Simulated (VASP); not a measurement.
# Ga2SeS (Cmcm) in VASP: a series of runs

Ga2SeS is run at these levels: PBEsol, r2SCAN+rVV10; tasks: single point.

All numbers are computed with VASP 6.6.1; they aren't measurements. Logs are shortened: lines on timing, memory, paths and dates and some standing lists are left out, and cuts for length are marked.

**1. The cell of the first run**

It takes space group Cmcm (No. 63, orthorhombic). The conventional cell has a = 8.170 Å, b = 6.723 Å, c = 6.363 Å, α = 90.00°, β = 90.00°, γ = 90.00°. Ga (site symmetry m) has 4 S at 2.72 to 3.55 Å and 5 Ga at 2.73 to 3.62 Å and 4 Se at 2.75 to 3.47 Å within 3.7 Å. Within 3.5 Å of Se (site symmetry m2m) lie 2 S at 2.56 Å and 8 Ga at 2.75 to 3.47 Å. Within 3.4 Å of S (site symmetry 2/m) lie 2 Se at 2.56 Å and 4 Ga at 2.72 Å and 2 S at 3.18 Å.

**2. Single point, PBEsol**

INCAR reads:

```
SYSTEM = Ga2SeS
PREC     = Accurate       ! precision mode
ENCUT    = 500            ! plane-wave cutoff, eV
EDIFF    = 1E-6           ! SCF threshold, eV
ISMEAR   = -1             ! smearing method
SIGMA    = 0.03           ! smearing width, eV
LREAL    = .False.        ! projectors in reciprocal space
LASPH    = .True.         ! aspherical terms in the spheres
NELM     = 120            ! most SCF steps
ALGO     = Normal         ! electronic algorithm
ISIF     = 2              ! what is computed and relaxed
LWAVE    = .False.        ! write WAVECAR
LCHARG   = .False.        ! write CHGCAR
GGA      = PS             ! functional
NBANDS   = 48             ! bands
GGA_COMPAT= .False.
```

KPOINTS reads:

```
Automatic mesh
0
Gamma
  4 4 4
  0 0 0
```

POSCAR reads:

```
Ga2SeS
1.0
    4.0851810770     -3.3615393941      0.0000000000
    4.0851810770      3.3615393941      0.0000000000
    0.0000000000      0.0000000000      6.3625902746
Ga Se S
4 2 2
Direct
    0.5898374484      1.0761882181      0.7500000000
    0.4101625516     -0.0761882181      0.2500000000
    1.0761882181      0.5898374484      0.2500000000
   -0.0761882181      0.4101625516      0.7500000000
    0.7991783687      0.2008216313      0.2500000000
    0.2008216313      0.7991783687      0.7500000000
    0.5000000000      0.5000000000      0.5000000000
    0.5000000000      0.5000000000      0.0000000000
```

Potentials or basis: VASP PAW PBE potentials, release 64 (Ga_d, Se, S).

Launch:

```console
$ cat potpaw_PBE.64/Ga_d/POTCAR potpaw_PBE.64/Se/POTCAR potpaw_PBE.64/S/POTCAR > POTCAR
$ mpirun -np 1 vasp_std > vasp.out
```

OUTCAR:

```text
SYSTEM = Ga2SeS
   PREC = Accurate
   ENCUT = 500
   EDIFF = 1E-6
   ISMEAR = -1
   LREAL = .False.
   LASPH = .True.
   NELM = 120
   ISIF = 2
   GGA = PS

 ion  position               nearest neighbor table
   1  0.590  0.076  0.750-   7 2.72   8 2.72   4 2.73   6 2.75
   2  0.410  0.924  0.250-   7 2.72   8 2.72   3 2.73   5 2.75
   3  0.076  0.590  0.250-   7 2.72   8 2.72   2 2.73   5 2.75
   4  0.924  0.410  0.750-   7 2.72   8 2.72   1 2.73   6 2.75
   5  0.799  0.201  0.250-   7 2.56   8 2.56   2 2.75   3 2.75
   6  0.201  0.799  0.750-   7 2.56   8 2.56   1 2.75   4 2.75
   7  0.500  0.500  0.500-   5 2.56   6 2.56   3 2.72   4 2.72   1 2.72   2 2.72
   8  0.500  0.500  0.000-   5 2.56   6 2.56   3 2.72   4 2.72   1 2.72   2 2.72

  LATTYP: Found a base centered orthorhombic cell.
 ALAT       =     6.7230787882
 B/A-ratio  =     1.2152709215
 C/A-ratio  =     0.9463804419

  Lattice vectors:

 A1 = (  -4.0851810770,  -3.3615393941,   0.0000000000)
 A2 = (   4.0851810770,  -3.3615393941,   0.0000000000)
 A3 = (   0.0000000000,   0.0000000000,   6.3625902746)

Analysis of symmetry for initial positions (statically):
=====================================================================
 Subroutine PRICEL returns:
 Original cell was already a primitive cell.

 Routine SETGRP: Setting up the symmetry group for a
 base centered orthorhombic supercell.

 Subroutine GETGRP returns: Found  8 space group operations
 (whereof  4 operations were pure point group operations)
 out of a pool of  8 trial point group operations.

The static configuration has the point symmetry C_2h.
 The point group associated with its full space group is D_2h.

Analysis of symmetry for dynamics (positions and initial velocities):
=====================================================================
 Subroutine PRICEL returns:
 Original cell was already a primitive cell.

 Routine SETGRP: Setting up the symmetry group for a
 base centered orthorhombic supercell.

 Subroutine GETGRP returns: Found  8 space group operations
 (whereof  4 operations were pure point group operations)
 out of a pool of  8 trial point group operations.

The dynamic configuration has the point symmetry C_2h.
 The point group associated with its full space group is D_2h.

 Subroutine INISYM returns: Found  8 space group operations
 (whereof  4 operations are pure point group operations),
 and found     1 'primitive' translations

----------------------------------------------------------------------------------------

                                     Primitive cell

  volume of cell :     174.7485

  direct lattice vectors                    reciprocal lattice vectors
     4.085181077 -3.361539394  0.000000000     0.122393595 -0.148741378  0.000000000
     4.085181077  3.361539394  0.000000000     0.122393595  0.148741378  0.000000000
     0.000000000  0.000000000  6.362590275     0.000000000  0.000000000  0.157168693

  length of vectors
     5.290430184  5.290430184  6.362590275     0.192624478  0.192624478  0.157168693

  position of ions in fractional coordinates (direct lattice)
     0.589837448  0.076188218  0.750000000
     0.410162552  0.923811782  0.250000000
     0.076188218  0.589837448  0.250000000
     0.923811782  0.410162552  0.750000000
     0.799178369  0.200821631  0.250000000
     0.200821631  0.799178369  0.750000000
     0.500000000  0.500000000  0.500000000
     0.500000000  0.500000000  0.000000000

  ion indices of the primitive-cell ions
   primitive index   ion index
                 1           1
                 2           2
                 3           3
                 4           4
                 5           5
                 6           6
                 7           7
                 8           8

----------------------------------------------------------------------------------------

 KPOINTS: Automatic mesh

Automatic generation of k-mesh.
 Grid dimensions read from file:
 generate k-points for:    4    4    4

 Generating k-lattice:

  Cartesian coordinates                     Fractional coordinates (reciprocal lattice)
     0.030598399 -0.037185344  0.000000000     0.250000000  0.000000000  0.000000000
     0.030598399  0.037185344  0.000000000     0.000000000  0.250000000  0.000000000
     0.000000000  0.000000000  0.039292173     0.000000000  0.000000000  0.250000000

  Length of vectors
     0.048156120  0.048156120  0.039292173

  Shift w.r.t. Gamma in fractional coordinates (k-lattice)
     0.000000000  0.000000000  0.000000000

 Subroutine IBZKPT returns following result:
 ===========================================

 Found     21 irreducible k-points:

 Following reciprocal coordinates:
            Coordinates               Weight
  0.000000  0.000000  0.000000      1.000000
  0.250000  0.000000  0.000000      4.000000
  0.500000  0.000000  0.000000      2.000000
  0.250000  0.250000  0.000000      2.000000
  0.500000  0.250000  0.000000      4.000000
 -0.250000  0.250000  0.000000      2.000000
[... 13 lines left out ...]
 -0.250000  0.250000  0.500000      2.000000
  0.500000  0.500000  0.500000      1.000000
   k-points           NKPTS =     21   k-points in BZ     NKDIM =     21   number of bands    NBANDS=     48
   number of dos      NEDOS =    301   number of ions     NIONS =      8
   total plane-waves  NPLWV =  76800
   dimension x,y,z NGX =    40 NGY =   40 NGZ =   48
   dimension x,y,z NGXF=    80 NGYF=   80 NGZF=   96
   ions per type =               4   2   2
   NGX,Y,Z   is equivalent  to a cutoff of  12.57, 12.57, 12.54 a.u.
   NGXF,Y,Z  is equivalent  to a cutoff of  25.14, 25.14, 25.08 a.u.
 SYSTEM =  Ga2SeS
   PREC   = accura    normal or accurate (medium, high low for compatibility)
   ISTART =      0    job   : 0-new  1-cont  2-samecut
   ICHARG =      2    charge: 1-file 2-atom 10-const
   ISPIN  =      1    spin polarized calculation?
   LNONCOLLINEAR =      F non collinear calculations
   LSORBIT =      F    spin-orbit coupling
   LASPH  =      T    aspherical Exc in radial PAW
   ENCUT  =  500.0 eV  36.75 Ry    6.06 a.u.   9.65  9.65 11.60*2*pi/ulx,y,z
   NELM   =    120;   NELMIN=  2; NELMDL= -5     # of ELM steps
   EDIFF  = 0.1E-05   stopping-criterion for ELM
   LREAL  =      F    real-space projection
   EDIFFG = 0.1E-04   stopping-criterion for IOM
   NSW    =      0    number of steps for IOM
   IBRION =     -1    ionic relax: 0-MD 1-quasi-New 2-CG
   NFREE  =      0    steps in history (QN), initial steepest desc. (CG)
   ISIF   =      2    stress and relaxation
   ISYM   =      2    0-nonsym 1-usesym 2-fastsym
   POTIM  = 0.5000    time-step for ionic-motion
   TEBEG  =    0.0;   TEEND  =   0.0 temperature during run
   PSTRESS=    0.0 pullay stress
   NELECT =      76.0000    total number of electrons
   NUPDOWN=      -1.0000    fix difference up-down
   EMIN   =  10.00;   EMAX   =-10.00  energy-range for DOS
   EFERMI =   0.00;   METHOD = LEGACY
   ISMEAR =    -1;   SIGMA  =   0.03  broadening in eV -4-tet -1-fermi 0-gaus
   EFERMI_NEDOS =   21; number of points for ismear=-14 and -15
   IALGO  =     38    algorithm
   IMIX   =      4    mixing-type and parameters
     AMIX     =   0.40;   BMIX     =  1.00
     AMIX_MAG =   1.60;   BMIX_MAG =  1.00
  volume/ion in A,a.u.               =      21.84       147.41
  Fermi-wavevector in a.u.,A,eV,Ry     =   1.240342  2.343907 20.931868  1.538449
  Thomas-Fermi vector in A             =   2.374787
   LORBIT       =      0    0 simple, 1 ext, 2 COOP (PROOUT), +10 PAW based schemes
   GGA     = PS    functional components
   LHFCALC =     F    Hartree Fock is set to
   AEXX    =    0.0000 exact exchange contribution
   IVDW    =     0    specifies the selected vdW correction
   LEPSILON=     F    determine dielectric tensor
   LRPA    =     F    only Hartree local field effects (RPA)
 non-spin polarized calculation
  energy-cutoff  :      500.00
  volume of cell :      174.75
 maximum number of plane-waves:      4460
 NGX is ok and might be reduce to    40
   NGX = 19   NGY = 19   NGZ = 23

 number of electron      75.9999984 magnetization

 Free energy of the ion-electron system (eV)
  ---------------------------------------------------
  ext. energy  EPLUGINS =         0.00000000
  ---------------------------------------------------
  free energy    TOTEN  =       -29.44061660 eV

  energy without entropy =      -29.43571419  energy(sigma->0) =      -29.43816540

 E-fermi :   4.6038     XC(G=0): -10.0626

 val. band max:        4.5633271194   @ k =  -0.2500   0.2500   0.0000
 cond. band min:       4.6116450892   @ k =   0.0000   0.0000   0.5000
 fundamental gap:      0.0483179699
 Fermi energy:         4.6037887606

 k-point     1 :       0.0000    0.0000    0.0000
  band No.  band energies     occupation
      1     -10.9175      2.00000
      2     -10.4421      2.00000
      3     -10.3743      2.00000
      4     -10.3644      2.00000
      5     -10.3160      2.00000
      6     -10.3008      2.00000
[... 40 lines left out ...]
     47       8.9892      0.00000
     48       9.5501      0.00000

 k-point     2 :       0.2500    0.0000    0.0000
  band No.  band energies     occupation
      1     -10.8514      2.00000
      2     -10.4158      2.00000
      3     -10.3815      2.00000
      4     -10.3713      2.00000
      5     -10.3168      2.00000
      6     -10.3082      2.00000
[... 40 lines left out ...]
     47       9.0027      0.00000
     48       9.4797      0.00000

 k-point     3 :       0.5000    0.0000    0.0000
  band No.  band energies     occupation
      1     -10.7862      2.00000
      2     -10.3969      2.00000
      3     -10.3796      2.00000
      4     -10.3772      2.00000
      5     -10.3176      2.00000
      6     -10.3127      2.00000
[... 40 lines left out ...]
     47       8.8433      0.00000
     48       9.4185      0.00000

 k-point     4 :       0.2500    0.2500    0.0000
  band No.  band energies     occupation
      1     -10.8076      2.00000
      2     -10.3997      2.00000
      3     -10.3783      2.00000
      4     -10.3769      2.00000
      5     -10.3149      2.00000
      6     -10.3108      2.00000
[... 805 lines left out ...]
     47       8.8176      0.00000
     48       8.8176      0.00000

 k-point    20 :      -0.2500    0.2500    0.5000
  band No.  band energies     occupation
      1     -10.5882      2.00000
      2     -10.5882      2.00000
      3     -10.3643      2.00000
      4     -10.3643      2.00000
      5     -10.3147      2.00000
      6     -10.3147      2.00000
[... 40 lines left out ...]
     47       8.6959      0.00000
     48       8.6959      0.00000

 k-point    21 :       0.5000    0.5000    0.5000
  band No.  band energies     occupation
      1     -10.5783      2.00000
      2     -10.5783      2.00000
      3     -10.3706      2.00000
      4     -10.3706      2.00000
      5     -10.3041      2.00000
      6     -10.3041      2.00000
[... 40 lines left out ...]
     47       8.7891      0.00000
     48       8.7891      0.00000

------------------------ aborting loop because EDIFF is reached ----------------------------------------

  FORCE on cell =-STRESS in cart. coord.  units (eV):
  Direction    XX          YY          ZZ          XY          YZ          ZX
  --------------------------------------------------------------------------------------
  -------------------------------------------------------------------------------------
  Total        0.0328867      0.0699843      0.0539479      0.0000000      0.0000000      0.0000000
  in kB        0.3015208      0.6416490      0.4946202      0.0000000      0.0000000      0.0000000
  external PRESSURE =       0.4792633 kB  Pullay stress =       0.0000000 kB

 VOLUME and BASIS-vectors are now :
 -----------------------------------------------------------------------------
  energy-cutoff  :      500.00
  volume of cell :      174.75
      direct lattice vectors                 reciprocal lattice vectors
     4.085181077 -3.361539394  0.000000000     0.122393595 -0.148741378  0.000000000
     4.085181077  3.361539394  0.000000000     0.122393595  0.148741378  0.000000000
     0.000000000  0.000000000  6.362590275     0.000000000  0.000000000  0.157168693

 POSITION                                       TOTAL-FORCE (eV/Angst)
 -----------------------------------------------------------------------------------
      2.72084     -1.72665      4.77194         0.000779     -0.009762     -0.000000
      5.44953      1.72665      1.59065        -0.000779      0.009762      0.000000
      2.72084      1.72665      1.59065         0.000779      0.009762     -0.000000
      5.44953     -1.72665      4.77194        -0.000779     -0.009762      0.000000
      4.08518     -2.01140      1.59065        -0.000000     -0.019534     -0.000000
      4.08518      2.01140      4.77194        -0.000000      0.019534     -0.000000
      4.08518      0.00000      3.18130        -0.000000     -0.000000      0.000000
      4.08518      0.00000      0.00000        -0.000000     -0.000000      0.000000
 -----------------------------------------------------------------------------------
    total drift:                               -0.000000     -0.000000      0.000000

  FREE ENERGIE OF THE ION-ELECTRON SYSTEM (eV)
  ---------------------------------------------------
  free  energy   TOTEN  =       -29.4406166050 eV

  energy  without entropy=      -29.4357141923  energy(sigma->0) =      -29.43816540
```

Wall time 3.2 min (1 thread of Oxide Virtual Turin-like, shared host); peak memory 0.3 GiB.

Results:

- Free energy: -29.4406 eV
- Pressure: 0.0 GPa
- Largest force: 0.020 eV/Å
- Band gap on the k mesh: zero (bands 38 and 39 overlap by 0.72 eV)

Forces in eV/Å, atoms in the order of the input:
```
Ga   0.001 -0.010  0.000
Ga  -0.001  0.010  0.000
Ga   0.001  0.010  0.000
Ga  -0.001 -0.010  0.000
Se   0.000 -0.020  0.000
Se   0.000  0.020  0.000
S    0.000  0.000  0.000
S    0.000  0.000  0.000
```

Caveat: the PAW data sets were made with another functional, which shifts forces and pressure a little.

**3. Single point, r2SCAN+rVV10**

This run uses another cell than the first one, of 22.87 Å³/atom.

POSCAR reads:

```
Ga2SeS
1.0
    4.0985921608     -3.4426180167      0.0000000000
    4.0985921608      3.4426180167      0.0000000000
    0.0000000000      0.0000000000      6.4836760599
Ga Se S
4 2 2
Direct
    0.5866733904      1.0827643818      0.7500000000
    0.4133266096     -0.0827643818      0.2500000000
    1.0827643818      0.5866733904      0.2500000000
   -0.0827643818      0.4133266096      0.7500000000
    0.7913120393      0.2086879607      0.2500000000
    0.2086879607      0.7913120393      0.7500000000
    0.5000000000      0.5000000000      0.5000000000
    0.5000000000      0.5000000000      0.0000000000
```

INCAR.step1 reads:

```
PREC = Accurate ; ENCUT = 550
ISMEAR = -1 ; SIGMA = 0.03
LREAL = F ; LASPH = T
NELM = 120 ; NBANDS = 48
GGA = PE ; ALGO = Normal
EDIFF = 1E-5 ; LWAVE = T
LCHARG = F ; GGA_COMPAT = F
```

INCAR.step2 reads:

```
PREC = Accurate ; ENCUT = 550
EDIFF = 1E-6 ; ISMEAR = -1
SIGMA = 0.03 ; LREAL = F
LASPH = T ; NELM = 120
ALGO = Normal ; ISIF = 2
LWAVE = F ; LCHARG = T
METAGGA = R2SCAN ; LMIXTAU = T
LUSE_VDW = T ; IVDW_NL = 2
BPARAM = 11.95 ; CPARAM = 0.0093
LELF = T ; LVHAR = T
NBANDS = 48 ; ISTART = 1
GGA_COMPAT = F
```

KPOINTS reads:

```
Automatic mesh
0
Gamma
  4 4 4
```

Potentials or basis: VASP PAW PBE potentials, release 64 (Ga_d, Se, S).

Launch:

```console
$ cat potpaw_PBE.64/Ga_d/POTCAR potpaw_PBE.64/Se/POTCAR potpaw_PBE.64/S/POTCAR > POTCAR
$ cp INCAR.step1 INCAR
$ mpirun -np 1 vasp_std > vasp.out
$ cp INCAR.step2 INCAR
$ mpirun -np 1 vasp_std > vasp.out
```

Wall time 20 min (1 thread of Oxide Virtual Turin-like, shared host); peak memory 0.7 GiB.

It converged, with:

```
Free energy            : -87.2195 eV
Pressure               : 0.1 GPa
Largest force          : 0.016 eV/Å
Band gap on the k mesh : zero (bands 38 and 39 overlap by 0.45 eV)
```

Forces on the atoms (eV/Å):
```
Ga  -0.016  0.001  0.000
Ga   0.016 -0.001  0.000
Ga  -0.016 -0.001  0.000
Ga   0.016  0.001  0.000
Se   0.000 -0.007  0.000
Se   0.000  0.007  0.000
S    0.000  0.000  0.000
S    0.000  0.000  0.000
```

Levels at points of the mesh, in eV from the Fermi level:
```csv
k point,band 36,band 37,band 38,band 39,band 40,band 41
"(0.00, 0.00, 0.00)",-1.84,-1.59,-0.92,0.11,0.38,0.74
"(0.50, 0.00, 0.00)",-2.33,-2.25,-1.55,0.16,0.52,1.60
"(0.50, 0.50, 0.00)",-1.62,-1.11,0.43,1.05,1.12,1.14
"(0.00, 0.00, 0.50)",-2.05,-1.32,-1.32,0.04,0.04,1.33
"(0.50, 0.00, 0.50)",-2.16,-1.46,-1.46,1.06,1.06,2.53
"(0.50, 0.50, 0.50)",-1.55,-0.31,-0.31,0.34,0.34,1.69
```

Caveat: the PAW data sets were made with another functional, which shifts forces and pressure a little.

The gap in the log of VASP goes by the Fermi energy; the results here count the filled bands.